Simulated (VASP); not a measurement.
Level of theory: r2SCAN meta-GGA, VASP's PBE PAW potentials (set 64) (plane waves; VASP).

A VASP calculation is set up with these files.

**INCAR**
```
# general
SYSTEM   =  KF
PREC     =  Accurate
ENCUT    =  600   # plane-wave cut-off (eV)
LREAL    =  .FALSE.   # projection in real space or not
LASPH    =  .TRUE.   # aspherical one-centre terms

# electronic loop
EDIFF    =  1E-7   # SCF stop (eV)
NELM     =  100
ALGO     =  Normal   # blocked Davidson
LMIXTAU  =  .TRUE.

# smearing
ISMEAR   =  0   # Gaussian
SIGMA    =  0.05   # width (eV)

# functional
METAGGA  =  R2SCAN

# ions
ISIF     =  2   # forces and stress, cell fixed

# output
LWAVE    =  .FALSE.
LCHARG   =  .FALSE.
```

POSCAR:
```
KF
1
    0.0000000000     2.6589489992     2.6589489992
    2.6589489992     0.0000000000     2.6589489992
    2.6589489992     2.6589489992    -0.0000000000
K F
1 1
Direct
  0.0000000000   0.0000000000   0.0000000000
  0.5141033168   0.4858966832   0.4858966832
```

### KPOINTS
```
Automatic mesh
0
Gamma
8 8 8
0 0 0
```

POTCAR, in this order: K_sv F (PBE.64 set). Program: vasp_std.

What will the output report for the number of irreducible k-points (NKPTS), number of bands (NBANDS), largest plane-wave count, number of space-group operations, FFT grid (NGX, NGY, NGZ)?

The number of irreducible k-points (NKPTS) is 59, the number of bands (NBANDS) is 12 and the largest plane-wave count comes out as 1283. The number of space-group operations is 8 and the FFT grid (NGX, NGY, NGZ) comes out as 30 × 30 × 30.

The compound is KF in the rock salt structure. This cell was strained or had an atom moved on purpose.
